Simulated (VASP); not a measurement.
# WSeS: single point with PBE+D3(BJ)

Slab: WSeS, a slab with vacuum.

```
W S Se
1.0
     3.22151    0.00000    0.00000
    -1.61076    2.78991    0.00000
     0.00000    0.00000   32.00000
W S Se
1 1 1
Cartesian
  0.0000 0.0000 16.0586
  0.0000 1.8599 17.6012
  0.0000 1.8599 14.3402
```

The cell was built by a generator and needn't be a form met in nature.

```json
{
  "Program": "VASP 6.6.1",
  "Task": "single point",
  "Functional": "PBE",
  "Dispersion": "D3(BJ)",
  "Potentials or basis": "VASP PAW PBE potentials, release 64 (W_sv, S, Se)",
  "Cutoff": "520 eV",
  "k mesh": "12 × 12 × 1",
  "Occupations": "gaussian, width 0.02 eV",
  "Spin": "no spin polarisation",
  "Dipole correction": "yes",
  "Further INCAR settings": "ALGO = Normal; EDIFF = 1e-06; NBANDS = 20"
}
```

* Largest force: 0.043 eV/Å
* Band gap on the k mesh: 1.79 eV, indirect (least direct gap 1.81 eV)
* Dispersion energy per atom: -0.324 eV

Forces on the atoms (eV/Å):
```
W    0.000  0.000  0.037
S    0.000  0.000  0.006
Se   0.000  0.000 -0.043
```

Levels at points of the mesh, in eV from the valence-band top:
```tsv
k point	band 11	band 12	band 13	band 14	band 15	band 16
(0.00, 0.00, 0.00)	-1.21	-1.21	-0.16	2.97	2.97	3.22
(0.50, 0.00, 0.00)	-2.20	-0.96	-0.94	2.74	3.03	3.87
```

It took 2.1 min on 1 thread of Intel(R) Xeon(R) Platinum 8488C (Sapphire Rapids) (shared host), peak memory 0.45 GiB.

Caveat: spin-orbit coupling is left out, which moves the levels of the heavy elements. Expect the measured gap to be larger: semilocal functionals such as PBE lack the derivative discontinuity.
